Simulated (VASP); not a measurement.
OSZICAR of a VASP run on La36O53:

File OSZICAR:
```
       N       E                     dE             d eps       ncg     rms          rms(c)
DAV:   1    -0.733197411207E+03   -0.73320E+03   -0.53137E-04  2409   0.264E-02    0.717E-03
RMM:   2    -0.733197416158E+03   -0.49510E-05   -0.56543E-05  1862   0.176E-02    0.426E-03
RMM:   3    -0.733197418284E+03   -0.21256E-05   -0.23695E-05  2158   0.781E-03    0.231E-03
RMM:   4    -0.733197418941E+03   -0.65711E-06   -0.73964E-06  1691   0.698E-03
   1 F= -.73319742E+03 E0= -.73319554E+03  d E =-.375720E-02  mag=     1.0000
```

**Question.** Which electronic solver shows in the log?

**Answer.** It is blocked Davidson (ALGO = Normal, or the opening steps of other solvers) and then RMM-DIIS (ALGO = Fast or VeryFast). The INCAR had ALGO = Fast.

**Question.** How was spin treated?

**Answer.** Collinear spin (ISPIN = 2): the summary line carries one mag value, 1.00 μB in the cell.

**Question.** Can the final energy be trusted as converged?

**Answer.** Self-consistency was reached. It stopped with EDIFF = 1E-6, NELM = 100 (PBE GGA, plane waves, VASP's PBE PAW potentials (set 64)). This is a single-point run at fixed geometry, with forces of up to 0.24 eV/Å left on the atoms, so the energy is not that of a relaxed structure.  The cell is charged, with a uniform compensating background.  The supercell is sampled at Γ alone, which is coarse: total energies, pressure and levels can be off, energies of defects by several tenths of an eV. The run has a spin-polarised start.

The cell is a supercell of hexagonal La2O3 (P-3m1) with one oxygen vacancy, charge -1. The unpaired electron is not bound at the vacancy: its spin is spread almost evenly over the La atoms (0.01 to 0.02 μB each), as for a carrier in the conduction band, so the energy is not that of a localised -1 defect state. The total moment is imposed (NUPDOWN), so this need not be the lowest spin state.
